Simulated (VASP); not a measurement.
Energy against volume of Be$_{2}$C (antifluorite). Level of theory: PBE GGA with D3 dispersion (Becke-Johnson damping), VASP's PBE PAW potentials (set 64) (plane waves; VASP). Numerical set-up: 520 eV cut-off, 9×9×9 Γ-centred mesh, Gaussian smearing of 0.050 eV, potentials Be C.

```tsv
V (Å³/atom)	E (eV/atom)
6.324	-6.13203
6.519	-6.13622
6.715	-6.13258
6.911	-6.12210
```

Task: Fit these four points and predict the energy of the run at 6.128 Å³/atom.

Result: A cubic in V^(−2/3), the third-order Birch-Murnaghan form, passes through the four points with V0 = 6.52 Å³/atom and B0 = 213 GPa, and gives -6.1188 eV/atom there. The run gave -6.1189 eV/atom, -0.1 meV/atom from the fit; all five points give B0 = 213 GPa.

The compound is Be2C in the antifluorite structure. It was relaxed first.
